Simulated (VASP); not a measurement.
# SiMoAsH (P3m1) in VASP: single point with r2SCAN

Aim: the single point of SiMoAsH with r2SCAN.

Program: VASP 6.6.1. These are calculated values, not measurements. Logs are shortened: lines on timing, memory, paths and dates and some standing lists are left out, and cuts for length are marked.

### 1 The crystal as given

Symmetry: P3m1, No. 156, trigonal system. Conventional cell: a = 3.981 Å, b = 3.981 Å, c = 4.878 Å, α = 90.00°, β = 90.00°, γ = 120.00°. Mo (site symmetry 3m) has 3 H at 2.38 Å as nearest neighbours. Around H (site symmetry 3m) lie 1 As at 1.63 Å. Si (site symmetry 3m) is surrounded by 3 As at 2.34 Å. As (site symmetry 3m) has 1 H at 1.63 Å as nearest neighbours.

The cell was built by a generator and needn't be a form met in nature.

### 2 Single point, r2SCAN

POSCAR reads:

```
SiMoAsH
1.0
    3.9811356900      0.0000000000      0.0000000000
   -1.9905683500      3.4477660000      0.0000000000
    0.0000000000      0.0000000000      4.8777818700
Mo H Si As
1 1 1 1
Direct
    0.0000000000      0.0000000000      0.0000000000
    0.6667000000      0.3333000000      0.8759000000
    0.3333000000      0.6667000000      0.4555000000
    0.6667000000      0.3333000000      0.5423000000
```

INCAR.step1 reads:

```
SYSTEM = SiMoAsH
PREC     = Accurate       ! precision mode
ENCUT    = 520            ! plane-wave cutoff, eV
ISMEAR   = -5             ! smearing method
SIGMA    = 0.0101         ! smearing width, eV
LREAL    = .False.        ! projectors in reciprocal space
LASPH    = .True.         ! aspherical terms in the spheres
NELM     = 100            ! most SCF steps
LMAXMIX  = 4              ! l up to which the mixer works
GGA      = PE             ! functional
ALGO     = Normal         ! electronic algorithm
EDIFF    = 1E-4           ! SCF threshold, eV
LWAVE    = .True.         ! write WAVECAR
LCHARG   = .False.        ! write CHGCAR
```

INCAR.step2 reads:

```
SYSTEM = SiMoAsH
PREC     = Accurate       ! precision mode
ENCUT    = 520            ! plane-wave cutoff, eV
EDIFF    = 1E-6           ! SCF threshold, eV
ISMEAR   = 0              ! smearing method
SIGMA    = 0.0101         ! smearing width, eV
LREAL    = .False.        ! projectors in reciprocal space
LASPH    = .True.         ! aspherical terms in the spheres
NELM     = 100            ! most SCF steps
ALGO     = Normal         ! electronic algorithm
ISIF     = 2              ! what is computed and relaxed
LWAVE    = .False.        ! write WAVECAR
LCHARG   = .False.        ! write CHGCAR
LMAXMIX  = 4              ! l up to which the mixer works
METAGGA  = R2SCAN         ! meta-GGA
LMIXTAU  = .True.       
LORBIT   = 10             ! projections on sites
ISTART   = 1
```

KPOINTS reads:

```
Automatic mesh
0
Gamma
  7 7 5
  0 0 0
```

Potentials or basis: VASP PAW PBE potentials, release 64 (Mo_sv, H, Si, As).

Started as:

```sh
> cat potpaw_PBE.64/Mo_sv/POTCAR potpaw_PBE.64/H/POTCAR potpaw_PBE.64/Si/POTCAR potpaw_PBE.64/As/POTCAR > POTCAR
> cp INCAR.step1 INCAR
> mpirun -np 1 vasp_std > vasp.out
> cp INCAR.step2 INCAR
> mpirun -np 1 vasp_std > vasp.out
```

OUTCAR:

```text
SYSTEM = SiMoAsH
   PREC = Accurate
   ENCUT = 520
   EDIFF = 1E-6
   ISMEAR = 0
   LREAL = .False.
   LASPH = .True.
   NELM = 100
   ISIF = 2
   METAGGA = R2SCAN
   LORBIT = 10
   ISTART = 1

 ion  position               nearest neighbor table
   1  0.000  0.000  0.000-   3 3.20   3 3.20   3 3.20   4 3.20   4 3.20   4 3.20
   2  0.667  0.333  0.876-   4 1.63
   3  0.333  0.667  0.456-   4 2.34   4 2.34   4 2.34   1 3.20   1 3.20   1 3.20
   4  0.667  0.333  0.542-   2 1.63   3 2.34   3 2.34   3 2.34   1 3.20   1 3.20   1 3.20

  LATTYP: Found a hexagonal cell.
 ALAT       =     3.9811356900
 C/A-ratio  =     1.2252237175

  Lattice vectors:

 A1 = (   3.9811356900,   0.0000000000,   0.0000000000)
 A2 = (  -1.9905683500,   3.4477660000,   0.0000000000)
 A3 = (   0.0000000000,   0.0000000000,   4.8777818700)

Analysis of symmetry for initial positions (statically):
=====================================================================
 Subroutine PRICEL returns:
 Original cell was already a primitive cell.

 Routine SETGRP: Setting up the symmetry group for a
 hexagonal supercell.

 Subroutine GETGRP returns: Found  2 space group operations
 (whereof  2 operations were pure point group operations)
 out of a pool of 24 trial point group operations.

The static configuration has the point symmetry C_1h.

Analysis of symmetry for dynamics (positions and initial velocities):
=====================================================================
 Subroutine PRICEL returns:
 Original cell was already a primitive cell.

 Routine SETGRP: Setting up the symmetry group for a
 hexagonal supercell.

 Subroutine GETGRP returns: Found  2 space group operations
 (whereof  2 operations were pure point group operations)
 out of a pool of 24 trial point group operations.

The dynamic configuration has the point symmetry C_1h.

 Subroutine INISYM returns: Found  2 space group operations
 (whereof  2 operations are pure point group operations),
 and found     1 'primitive' translations

----------------------------------------------------------------------------------------

                                     Primitive cell

  volume of cell :      66.9526

  direct lattice vectors                    reciprocal lattice vectors
     3.981135690  0.000000000  0.000000000     0.251184606  0.145021480  0.000000000
    -1.990568350  3.447766000  0.000000000     0.000000000  0.290042886  0.000000000
     0.000000000  0.000000000  4.877781870     0.000000000  0.000000000  0.205011218

  length of vectors
     3.981135690  3.981137117  4.877781870     0.290042990  0.290042886  0.205011218

  position of ions in fractional coordinates (direct lattice)
     0.000000000  0.000000000  0.000000000
     0.666700000  0.333300000  0.875900000
     0.333300000  0.666700000  0.455500000
     0.666700000  0.333300000  0.542300000

  ion indices of the primitive-cell ions
   primitive index   ion index
                 1           1
                 2           2
                 3           3
                 4           4

----------------------------------------------------------------------------------------

 KPOINTS: Automatic mesh

Automatic generation of k-mesh.
 Grid dimensions read from file:
 generate k-points for:    7    7    5

 Generating k-lattice:

  Cartesian coordinates                     Fractional coordinates (reciprocal lattice)
     0.035883515  0.020717354  0.000000000     0.142857143  0.000000000  0.000000000
     0.000000000  0.041434698  0.000000000     0.000000000  0.142857143  0.000000000
     0.000000000  0.000000000  0.041002244     0.000000000  0.000000000  0.200000000

  Length of vectors
     0.041434713  0.041434698  0.041002244

  Shift w.r.t. Gamma in fractional coordinates (k-lattice)
     0.000000000  0.000000000  0.000000000

 Subroutine IBZKPT returns following result:
 ===========================================

 Found     72 irreducible k-points:

 Following reciprocal coordinates:
            Coordinates               Weight
  0.000000  0.000000  0.000000      1.000000
  0.142857  0.000000  0.000000      4.000000
 -0.142857  0.142857  0.000000      2.000000
  0.285714  0.000000  0.000000      4.000000
 -0.285714  0.285714  0.000000      2.000000
  0.428571  0.000000  0.000000      4.000000
[... 16 lines left out ...]
  0.000000  0.285714  0.200000      4.000000
 -0.285714  0.285714  0.200000      2.000000
 [... further k-points ...]
   k-points           NKPTS =     72   k-points in BZ     NKDIM =     72   number of bands    NBANDS=     16
   number of dos      NEDOS =    301   number of ions     NIONS =      4
   total plane-waves  NPLWV =  32400
   dimension x,y,z NGX =    30 NGY =   30 NGZ =   36
   dimension x,y,z NGXF=    60 NGYF=   60 NGZF=   72
   ions per type =               1   1   1   1
   NGX,Y,Z   is equivalent  to a cutoff of  12.53, 12.53, 12.27 a.u.
   NGXF,Y,Z  is equivalent  to a cutoff of  25.06, 25.06, 24.54 a.u.
 SYSTEM =  SiMoAsH
   PREC   = accura    normal or accurate (medium, high low for compatibility)
   ISTART =      1    job   : 0-new  1-cont  2-samecut
   ICHARG =      0    charge: 1-file 2-atom 10-const
   ISPIN  =      1    spin polarized calculation?
   LNONCOLLINEAR =      F non collinear calculations
   LSORBIT =      F    spin-orbit coupling
   LASPH  =      T    aspherical Exc in radial PAW
   ENCUT  =  520.0 eV  38.22 Ry    6.18 a.u.   7.40  7.40  9.07*2*pi/ulx,y,z
   NELM   =    100;   NELMIN=  2; NELMDL=  0     # of ELM steps
   EDIFF  = 0.1E-05   stopping-criterion for ELM
   LREAL  =      F    real-space projection
   EDIFFG = 0.1E-04   stopping-criterion for IOM
   NSW    =      0    number of steps for IOM
   IBRION =     -1    ionic relax: 0-MD 1-quasi-New 2-CG
   NFREE  =      0    steps in history (QN), initial steepest desc. (CG)
   ISIF   =      2    stress and relaxation
   ISYM   =      2    0-nonsym 1-usesym 2-fastsym
   POTIM  = 0.5000    time-step for ionic-motion
   TEBEG  =    0.0;   TEEND  =   0.0 temperature during run
   PSTRESS=    0.0 pullay stress
   NELECT =      24.0000    total number of electrons
   NUPDOWN=      -1.0000    fix difference up-down
   EMIN   =  10.00;   EMAX   =-10.00  energy-range for DOS
   EFERMI =   0.00;   METHOD = LEGACY
   ISMEAR =     0;   SIGMA  =   0.01  broadening in eV -4-tet -1-fermi 0-gaus
   EFERMI_NEDOS =   21; number of points for ismear=-14 and -15
   IALGO  =     38    algorithm
   IMIX   =      4    mixing-type and parameters
     AMIX     =   0.40;   BMIX     =  1.00
     AMIX_MAG =   1.60;   BMIX_MAG =  1.00
  volume/ion in A,a.u.               =      16.74       112.95
  Fermi-wavevector in a.u.,A,eV,Ry     =   1.162937  2.197632 18.400826  1.352423
  Thomas-Fermi vector in A             =   2.299492
   LORBIT       =     10    0 simple, 1 ext, 2 COOP (PROOUT), +10 PAW based schemes
   METAGGA = R2SCAN    functional components
   LHFCALC =     F    Hartree Fock is set to
   AEXX    =    0.0000 exact exchange contribution
   IVDW    =     0    specifies the selected vdW correction
   LEPSILON=     F    determine dielectric tensor
   LRPA    =     F    only Hartree local field effects (RPA)
 non-spin polarized calculation
 Gauss-broadening in eV      SIGMA  =   0.01
  energy-cutoff  :      520.00
  volume of cell :       66.95
 maximum number of plane-waves:      1837
 NGX is ok and might be reduce to    30
   NGX = 15   NGY = 15   NGZ = 19

 number of electron      23.9999996 magnetization

 Free energy of the ion-electron system (eV)
  ---------------------------------------------------
  ext. energy  EPLUGINS =         0.00000000
  ---------------------------------------------------
  free energy    TOTEN  =       -46.99006335 eV

  energy without entropy =      -46.98941263  energy(sigma->0) =      -46.98973799

 E-fermi :   6.5682     XC(G=0): -10.9687

 val. band max:        6.5665285246   @ k =   0.1429   0.0000   0.2000
 cond. band min:       6.5684635134   @ k =   0.0000   0.1429   0.2000
 fundamental gap:      0.0019349888
 Fermi energy:         6.5681613203

 k-point     1 :       0.0000    0.0000    0.0000
  band No.  band energies     occupation
      1     -56.4122      2.00000
      2     -29.8150      2.00000
      3     -29.8150      2.00000
      4     -29.6547      2.00000
      5      -8.5268      2.00000
      6      -0.8564      2.00000
[... 8 lines left out ...]
     15       6.9050      0.00000
     16       7.9848      0.00000

 k-point     2 :       0.1429    0.0000    0.0000
  band No.  band energies     occupation
      1     -56.4119      2.00000
      2     -29.8204      2.00000
      3     -29.8163      2.00000
      4     -29.6540      2.00000
      5      -8.3279      2.00000
      6      -0.9565      2.00000
[... 8 lines left out ...]
     15       6.8854      0.00000
     16       8.4238      0.00000

 k-point     3 :      -0.1429    0.1429    0.0000
  band No.  band energies     occupation
      1     -56.4119      2.00000
      2     -29.8204      2.00000
      3     -29.8163      2.00000
      4     -29.6540      2.00000
      5      -8.3280      2.00000
      6      -0.9563      2.00000
[... 8 lines left out ...]
     15       6.8860      0.00000
     16       8.4226      0.00000
[... 362 lines left out ...]
 k-point    23 :       0.0000    0.2857    0.2000
  band No.  band energies     occupation
      1     -56.4113      2.00000
      2     -29.8324      2.00000
      3     -29.8192      2.00000
      4     -29.6529      2.00000
      5      -7.7348      2.00000
      6      -1.7760      2.00000
[... 8 lines left out ...]
     15       8.0722      0.00000
     16       9.2744      0.00000

 k-point    24 :      -0.2857    0.2857    0.2000
  band No.  band energies     occupation
      1     -56.4113      2.00000
      2     -29.8324      2.00000
      3     -29.8192      2.00000
      4     -29.6529      2.00000
      5      -7.7305      2.00000
      6      -1.9223      2.00000
[... 8 lines left out ...]
     15       7.5113      0.00000
     16       9.5065      0.00000

 [... further k-points ...]

------------------------ aborting loop because EDIFF is reached ----------------------------------------

  FORCE on cell =-STRESS in cart. coord.  units (eV):
  Direction    XX          YY          ZZ          XY          YZ          ZX
  --------------------------------------------------------------------------------------
  -------------------------------------------------------------------------------------
  Total       -4.2583491     -4.2496953     -3.2242109      0.0074979      0.0003810     -0.0006600
  in kB     -101.9024686   -101.6953839    -77.1555006      0.1794248      0.0091174     -0.0157932
  external PRESSURE =     -93.5844510 kB  Pullay stress =       0.0000000 kB

 VOLUME and BASIS-vectors are now :
 -----------------------------------------------------------------------------
  energy-cutoff  :      520.00
  volume of cell :       66.95
      direct lattice vectors                 reciprocal lattice vectors
     3.981135690  0.000000000  0.000000000     0.251184606  0.145021480  0.000000000
    -1.990568350  3.447766000  0.000000000     0.000000000  0.290042886  0.000000000
     0.000000000  0.000000000  4.877781870     0.000000000  0.000000000  0.205011218

 POSITION                                       TOTAL-FORCE (eV/Angst)
 -----------------------------------------------------------------------------------
      0.00000      0.00000      0.00000        -0.000555      0.000321      0.203053
      1.99077      1.14914      4.27245         0.000208     -0.000120      2.090430
     -0.00020      2.29863      2.22183         0.003451     -0.001992     -2.122097
      1.99077      1.14914      2.64522        -0.003103      0.001792     -0.171386
 -----------------------------------------------------------------------------------
    total drift:                                0.000001     -0.000003     -0.000664

  FREE ENERGIE OF THE ION-ELECTRON SYSTEM (eV)
  ---------------------------------------------------
  free  energy   TOTEN  =       -46.9900633550 eV

  energy  without entropy=      -46.9894126294  energy(sigma->0) =      -46.98973799

 total charge

# of ion       s       p       d       tot
------------------------------------------
    1        2.169   6.009   3.835  12.013
    2        0.507   0.023   0.000   0.530
    3        0.782   0.797   0.000   1.579
    4        1.282   1.480   0.116   2.878
--------------------------------------------------
tot          4.740   8.309   3.951  17.000
```

Wall time 4.1 min (1 thread of Intel Xeon Platinum 8375C at 2.90GHz (Ice Lake), shared host); peak memory 0.25 GiB.

Results:

```yaml
Free_energy: -46.9901 eV
Pressure: -9.4 GPa
Largest_force: 2.122 eV/Å
Band_gap_on_the_k_mesh: none (metal or under the smearing width)
Valence_electrons_inside_the_program's_atomic_spheres: Mo 12.01; H 0.53; Si 1.58; As 2.88
```

Forces on the atoms (eV/Å):
```
Mo  -0.001  0.000  0.203
H    0.000  0.000  2.090
Si   0.003 -0.002 -2.122
As  -0.003  0.002 -0.171
```

Stress tensor (GPa, compression positive):
```
-10.19   0.02   0.00
  0.02 -10.17   0.00
  0.00   0.00  -7.72
```

Levels at points of the mesh, in eV from the Fermi level:
```csv
k point,band 10,band 11,band 12,band 13,band 14,band 15
"(0.00, 0.00, 0.00)",-1.97,-0.18,-0.18,-0.11,-0.11,0.34
```

Caveat: the PAW data sets were made with another functional, which shifts forces and pressure a little; tetrahedron occupations give inexact forces and stress in metals.
